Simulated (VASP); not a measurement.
# TiSeS (P4mm) in VASP: relaxation of cell and atoms with PBE

Aim: the relaxation of cell and atoms of TiSeS with PBE.

Program: VASP 6.6.1. These are calculated values, not measurements. Logs are shortened: lines on timing, memory, paths and dates and some standing lists are left out, and cuts for length are marked.

**1. The cell of the first run**

It takes space group P4mm (No. 99, tetragonal). Conventional cell: a = 3.415 Å, b = 3.415 Å, c = 5.929 Å, α = 90.00°, β = 90.00°, γ = 90.00°. Ti (site symmetry 4mm) has 2 S at 2.47 to 3.46 Å and 4 Se at 3.00 Å and 4 Ti at 3.41 Å within 3.5 Å. Se (site symmetry 4mm) has 4 S at 2.94 Å and 4 Ti at 3.00 Å and 4 Se at 3.41 Å within 3.9 Å. S (site symmetry 4mm) has 2 Ti at 2.47 to 3.46 Å and 4 Se at 2.94 Å and 4 S at 3.41 Å within 3.5 Å.

The cell was generated, and may not be a known phase.

**2. Relaxation of cell and atoms, PBE, collinear spin**

File INCAR:

```
PREC     = Accurate       # precision mode
ENCUT    = 500            # plane-wave cutoff, eV
EDIFF    = 1E-7           # SCF threshold, eV
ISMEAR   = 0              # smearing method
SIGMA    = 0.1            # smearing width, eV
LREAL    = False          # projectors in reciprocal space
LASPH    = True           # aspherical terms in the spheres
NELM     = 200            # most SCF steps
ALGO     = Normal         # electronic algorithm
ISIF     = 3              # what is computed and relaxed
LWAVE    = False          # write WAVECAR
LCHARG   = False          # write CHGCAR
ISPIN    = 2              # spin polarisation
MAGMOM   = 1 0 0          # initial moments
LORBIT   = 11             # projections on sites
LMAXMIX  = 4              # l up to which the mixer works
GGA      = PE             # functional
IBRION   = 2              # ionic algorithm
NSW      = 90             # ionic steps
EDIFFG   = -0.04          # ionic threshold
GGA_COMPAT= False        
NELMIN   = 4
```

File KPOINTS:

```
regular mesh
0
Gamma
  6 6 4
```

File POSCAR:

```
TiSeS
1.0
    3.4145506400      0.0000000000      0.0000000000
    0.0000000000      3.4145506400      0.0000000000
    0.0000000000      0.0000000000      5.9292401500
Ti Se S
1 1 1
Direct
    0.0000000000      0.0000000000      0.9778706500
    0.5000000000      0.5000000000      0.6766509000
    0.0000000000      0.0000000000      0.3948123900
```

Potentials or basis: VASP PAW PBE potentials, release 64 (Ti_sv, Se, S).

Started as:

```console
> cat potpaw_PBE.64/Ti_sv/POTCAR potpaw_PBE.64/Se/POTCAR potpaw_PBE.64/S/POTCAR > POTCAR
> mpirun -np 1 vasp_std > vasp.out
```

OUTCAR:

```text
PREC = Accurate
   ENCUT = 500
   EDIFF = 1E-7
   ISMEAR = 0
   LREAL = False
   LASPH = True
   NELM = 200
   ISIF = 3
   ISPIN = 2
   LORBIT = 11
   GGA = PE
   IBRION = 2
   NSW = 90
   EDIFFG = -0.04
   NELMIN = 4

 ion  position               nearest neighbor table
   1  0.000  0.000  0.978-   3 2.47
   2  0.500  0.500  0.677-
   3  0.000  0.000  0.395-   1 2.47

  LATTYP: Found a simple tetragonal cell.
 ALAT       =     3.4145506400
 C/A-ratio  =     1.7364627956

  Lattice vectors:

 A1 = (   3.4145506400,   0.0000000000,   0.0000000000)
 A2 = (   0.0000000000,   3.4145506400,   0.0000000000)
 A3 = (   0.0000000000,   0.0000000000,   5.9292401500)

Analysis of symmetry for initial positions (statically):
=====================================================================
 Subroutine PRICEL returns:
 Original cell was already a primitive cell.

 Routine SETGRP: Setting up the symmetry group for a
 simple tetragonal supercell.

 Subroutine GETGRP returns: Found  8 space group operations
 (whereof  8 operations were pure point group operations)
 out of a pool of 16 trial point group operations.

The static configuration has the point symmetry C_4v.

Analysis of symmetry for dynamics (positions and initial velocities):
=====================================================================
 Subroutine PRICEL returns:
 Original cell was already a primitive cell.

 Routine SETGRP: Setting up the symmetry group for a
 simple tetragonal supercell.

 Subroutine GETGRP returns: Found  8 space group operations
 (whereof  8 operations were pure point group operations)
 out of a pool of 16 trial point group operations.

The dynamic configuration has the point symmetry C_4v.

Analysis of structural, dynamic, and magnetic symmetry:
=====================================================================
 Subroutine PRICEL returns:
 Original cell was already a primitive cell.

 Routine SETGRP: Setting up the symmetry group for a
 simple tetragonal supercell.

 Subroutine GETGRP returns: Found  8 space group operations
 (whereof  8 operations were pure point group operations)
 out of a pool of 16 trial point group operations.

The overall configuration has the point symmetry C_4v.

 Subroutine INISYM returns: Found  8 space group operations
 (whereof  8 operations are pure point group operations),
 and found     1 'primitive' translations

----------------------------------------------------------------------------------------

                                     Primitive cell

  volume of cell :      69.1299

  direct lattice vectors                    reciprocal lattice vectors
     3.414550640  0.000000000  0.000000000     0.292864305  0.000000000  0.000000000
     0.000000000  3.414550640  0.000000000     0.000000000  0.292864305  0.000000000
     0.000000000  0.000000000  5.929240150     0.000000000  0.000000000  0.168655675

  length of vectors
     3.414550640  3.414550640  5.929240150     0.292864305  0.292864305  0.168655675

  position of ions in fractional coordinates (direct lattice)
     0.000000000  0.000000000  0.977870650
     0.500000000  0.500000000  0.676650900
     0.000000000  0.000000000  0.394812390

  ion indices of the primitive-cell ions
   primitive index   ion index
                 1           1
                 2           2
                 3           3

----------------------------------------------------------------------------------------

 KPOINTS: regular mesh

Automatic generation of k-mesh.
 Grid dimensions read from file:
 generate k-points for:    6    6    4

 Generating k-lattice:

  Cartesian coordinates                     Fractional coordinates (reciprocal lattice)
     0.048810717  0.000000000  0.000000000     0.166666667  0.000000000  0.000000000
     0.000000000  0.048810717  0.000000000     0.000000000  0.166666667  0.000000000
     0.000000000  0.000000000  0.042163919     0.000000000  0.000000000  0.250000000

  Length of vectors
     0.048810717  0.048810717  0.042163919

  Shift w.r.t. Gamma in fractional coordinates (k-lattice)
     0.000000000  0.000000000  0.000000000

 Subroutine IBZKPT returns following result:
 ===========================================

 Found     30 irreducible k-points:

 Following reciprocal coordinates:
            Coordinates               Weight
  0.000000  0.000000  0.000000      1.000000
  0.166667  0.000000  0.000000      4.000000
  0.333333  0.000000  0.000000      4.000000
  0.500000  0.000000  0.000000      2.000000
  0.166667  0.166667  0.000000      4.000000
  0.333333  0.166667  0.000000      8.000000
[... 16 lines left out ...]
  0.333333  0.000000  0.500000      4.000000
  0.500000  0.000000  0.500000      2.000000
 [... further k-points ...]
   k-points           NKPTS =     30   k-points in BZ     NKDIM =     30   number of bands    NBANDS=     17
   number of dos      NEDOS =    301   number of ions     NIONS =      3
   total plane-waves  NPLWV =  37632
   dimension x,y,z NGX =    28 NGY =   28 NGZ =   48
   dimension x,y,z NGXF=    56 NGYF=   56 NGZF=   96
   ions per type =               1   1   1
   NGX,Y,Z   is equivalent  to a cutoff of  13.63, 13.63, 13.46 a.u.
   NGXF,Y,Z  is equivalent  to a cutoff of  27.27, 27.27, 26.92 a.u.
 SYSTEM =  unknown system
   PREC   = accura    normal or accurate (medium, high low for compatibility)
   ISTART =      0    job   : 0-new  1-cont  2-samecut
   ICHARG =      2    charge: 1-file 2-atom 10-const
   ISPIN  =      2    spin polarized calculation?
   LNONCOLLINEAR =      F non collinear calculations
   LSORBIT =      F    spin-orbit coupling
   LASPH  =      T    aspherical Exc in radial PAW
   ENCUT  =  500.0 eV  36.75 Ry    6.06 a.u.   6.23  6.23 10.81*2*pi/ulx,y,z
   NELM   =    200;   NELMIN=  4; NELMDL= -5     # of ELM steps
   EDIFF  = 0.1E-06   stopping-criterion for ELM
   LREAL  =      F    real-space projection
   EDIFFG = -.4E-01   stopping-criterion for IOM
   NSW    =     90    number of steps for IOM
   IBRION =      2    ionic relax: 0-MD 1-quasi-New 2-CG
   NFREE  =      1    steps in history (QN), initial steepest desc. (CG)
   ISIF   =      3    stress and relaxation
   ISYM   =      2    0-nonsym 1-usesym 2-fastsym
   POTIM  = 0.5000    time-step for ionic-motion
   TEBEG  =    0.0;   TEEND  =   0.0 temperature during run
   PSTRESS=    0.0 pullay stress
   NELECT =      24.0000    total number of electrons
   NUPDOWN=      -1.0000    fix difference up-down
   EMIN   =  10.00;   EMAX   =-10.00  energy-range for DOS
   EFERMI =   0.00;   METHOD = LEGACY
   ISMEAR =     0;   SIGMA  =   0.10  broadening in eV -4-tet -1-fermi 0-gaus
   EFERMI_NEDOS =   21; number of points for ismear=-14 and -15
   IALGO  =     38    algorithm
   IMIX   =      4    mixing-type and parameters
     AMIX     =   0.40;   BMIX     =  1.00
     AMIX_MAG =   1.60;   BMIX_MAG =  1.00
  volume/ion in A,a.u.               =      23.04       155.50
  Fermi-wavevector in a.u.,A,eV,Ry     =   1.150597  2.174313 18.012388  1.323873
  Thomas-Fermi vector in A             =   2.287260
   LORBIT       =     11    0 simple, 1 ext, 2 COOP (PROOUT), +10 PAW based schemes
   GGA     = PE    functional components
   LHFCALC =     F    Hartree Fock is set to
   AEXX    =    0.0000 exact exchange contribution
   IVDW    =     0    specifies the selected vdW correction
   LEPSILON=     F    determine dielectric tensor
   LRPA    =     F    only Hartree local field effects (RPA)
 conjugate gradient relaxation of ions
 spin polarized calculation
 Gauss-broadening in eV      SIGMA  =   0.10
  energy-cutoff  :      500.00
  volume of cell :       69.13
 maximum number of plane-waves:      1768
 NGX is ok and might be reduce to    28
   NGX = 13   NGY = 13   NGZ = 21

--------------------------------------- Ionic step        1  -------------------------------------------

 number of electron      24.0000003 magnetization      -0.0061389

 number of electron      24.0000003 magnetization       0.0006333

 Free energy of the ion-electron system (eV)
  ---------------------------------------------------
  ext. energy  EPLUGINS =         0.00000000
  ---------------------------------------------------
  free energy    TOTEN  =       -15.42681550 eV

  energy without entropy =      -15.41203678  energy(sigma->0) =      -15.41942614

------------------------ aborting loop because EDIFF is reached ----------------------------------------

  FORCE on cell =-STRESS in cart. coord.  units (eV):
  Direction    XX          YY          ZZ          XY          YZ          ZX
  --------------------------------------------------------------------------------------
  -------------------------------------------------------------------------------------
  Total       -1.4820162     -1.4820162    -10.9184904      0.0000000      0.0000000      0.0000000
  in kB      -34.3476772    -34.3476772   -253.0503962      0.0000000      0.0000000      0.0000000
  external PRESSURE =    -107.2485835 kB  Pullay stress =       0.0000000 kB
[... 96 lines left out ...]
  FREE ENERGIE OF THE ION-ELECTRON SYSTEM (eV)
  ---------------------------------------------------
  free  energy   TOTEN  =       -16.8349476161 eV

  energy  without entropy=      -16.8322257243  energy(sigma->0) =      -16.83358667

 E-fermi :   5.6776     XC(G=0): -10.3520

 val. band max:        5.6647131070   @ k =   0.1667   0.0000   0.5000
 cond. band min:       5.7042783813   @ k =   0.3333   0.1667   0.5000
 fundamental gap:      0.0395652743
 Fermi energy:         5.6775945796

 spin component 1

 k-point     1 :       0.0000    0.0000    0.0000
  band No.  band energies     occupation
      1     -51.6681      1.00000
      2     -27.9544      1.00000
      3     -27.9544      1.00000
      4     -27.9136      1.00000
      5      -8.6846      1.00000
      6      -6.1412      1.00000
[... 9 lines left out ...]
     16       7.4869      0.00000
     17       7.7110      0.00000
[... 929 lines left out ...]
      3     -27.9448      1.00000
      4     -27.9175      1.00000
      5      -7.2575      1.00000
      6      -6.0600      1.00000
[... 9 lines left out ...]
     16       9.9278      0.00000
     17      10.1596      0.00000

 [... further k-points ...]

[... ionic steps 4 to 16 ...]

--------------------------------------- Ionic step       17  -------------------------------------------

 number of electron      24.0000002 magnetization       0.0000001

 number of electron      24.0000002 magnetization      -0.0000001

------------------------ aborting loop because EDIFF is reached ----------------------------------------

  FORCE on cell =-STRESS in cart. coord.  units (eV):
  Direction    XX          YY          ZZ          XY          YZ          ZX
  --------------------------------------------------------------------------------------
  -------------------------------------------------------------------------------------
  Total        0.0667569      0.0667569      0.1232782      0.0000000      0.0000000      0.0000000
  in kB        1.6857290      1.6857290      3.1129916      0.0000000      0.0000000      0.0000000
  external PRESSURE =       2.1614832 kB  Pullay stress =       0.0000000 kB
[... 63 lines left out ...]
--------------------------------------- Ionic step       19  -------------------------------------------

 number of electron      24.0000002 magnetization      -0.0000000

 number of electron      24.0000002 magnetization       0.0000000

 Free energy of the ion-electron system (eV)
  ---------------------------------------------------
  ext. energy  EPLUGINS =         0.00000000
  ---------------------------------------------------
  free energy    TOTEN  =       -17.98547727 eV

  energy without entropy =      -17.97882948  energy(sigma->0) =      -17.98215338

 E-fermi :   4.6203     XC(G=0):  -9.8923

 val. band max:        4.5457883610   @ k =   0.3333   0.1667   0.5000
 cond. band min:       4.6571013149   @ k =   0.3333   0.0000   0.5000
 fundamental gap:      0.1113129539
 Fermi energy:         4.6203375662

 spin component 1

 k-point     1 :       0.0000    0.0000    0.0000
  band No.  band energies     occupation
      1     -52.8441      1.00000
      2     -29.1336      1.00000
      3     -29.1336      1.00000
      4     -29.0197      1.00000
      5      -9.1360      1.00000
      6      -6.9643      1.00000
[... 9 lines left out ...]
     16       6.6101      0.00000
     17       6.7533      0.00000
[... 974 lines left out ...]
  FREE ENERGIE OF THE ION-ELECTRON SYSTEM (eV)
  ---------------------------------------------------
  free  energy   TOTEN  =       -17.9854772731 eV

  energy  without entropy=      -17.9788294834  energy(sigma->0) =      -17.98215338

 reached required accuracy - stopping structural energy minimisation

 total charge

# of ion       s       p       d       tot
------------------------------------------
    1        2.175   6.138   1.899  10.212
    2        1.457   2.384   0.030   3.871
    3        1.363   2.358   0.000   3.720
--------------------------------------------------
tot          4.995  10.880   1.929  17.803

 magnetization (x)

# of ion       s       p       d       tot
------------------------------------------
    1       -0.000  -0.000  -0.000  -0.000
    2       -0.000   0.000  -0.000   0.000
    3        0.000   0.000   0.000   0.000
--------------------------------------------------
tot         -0.000   0.000  -0.000  -0.000
```

It took 24 min on 1 thread of Oxide Virtual Turin-like, shared host; peak memory 0.23 GiB.

Results:

| Property | Result |
| --- | --- |
| Free energy | -17.9855 eV |
| Relaxed volume | 21.18 Å³/atom |
| Relaxed cell | a = 3.629 Å, b = 3.629 Å, c = 4.826 Å, α = 90.00°, β = 90.00°, γ = 90.00° |
| Space group after relaxing (to 0.1 Å) | P4mm (No. 99) |
| Energy gained by relaxing | 852.9 meV/atom |
| Ionic steps | 19 |
| Pressure after relaxing | 0.0 GPa |
| Largest force after relaxing | 0.012 eV/Å |
| Band gap on the k mesh | zero (filled and empty bands overlap) |
| Net moment | 0.00 μB per cell |
| Valence electrons inside the program's atomic spheres | Ti 10.21; Se 3.87; S 3.72 |

Forces in eV/Å, atoms in the order of the input:
```
Ti   0.000  0.000  0.011
Se   0.000  0.000  0.001
S    0.000  0.000 -0.012
```

Step by step:
```tsv
step	energy change (eV)	largest force (eV/Å)	pressure (GPa)	volume (Å³)
1	0.0000	3.1649	-10.72	69.13
2	-1.1459	7.2466	16.94	54.31
3	-1.4081	3.5106	4.73	57.92
4	-2.2516	1.1891	5.19	57.94
5	-2.4240	0.0916	8.00	57.68
6	-2.4205	1.1103	-5.89	67.85
7	-2.5317	0.6305	0.05	62.43
8	-2.5426	0.2657	0.33	63.70
9	-2.5491	0.1210	0.13	63.23
10	-2.5531	0.0995	-0.11	63.51
11	-2.5558	0.0682	-0.46	64.10
12	-2.5556	0.2123	0.59	63.46
13	-2.5564	0.0957	0.03	63.80
14	-2.5570	0.0705	0.09	63.58
15	-2.5570	0.0711	0.09	63.60
16	-2.5578	0.0553	0.12	63.55
17	-2.5586	0.0301	0.22	63.45
18	-2.5580	0.1215	-0.41	63.82
19	-2.5587	0.0122	0.04	63.55
```

Final structure:
```
Ti Se S
1.0
     3.62889    0.00000    0.00000
     0.00000    3.62889    0.00000
     0.00000    0.00000    4.82575
Ti Se S
1 1 1
Direct
  0.00000 0.00000 0.91229
  0.50000 0.50000 0.78501
  0.00000 0.00000 0.35204
```

Caveat: a cell axis changed by over 15 % at a fixed basis, so the end point is rough.

The gap in the log of VASP goes by the Fermi energy; the results here count the filled bands.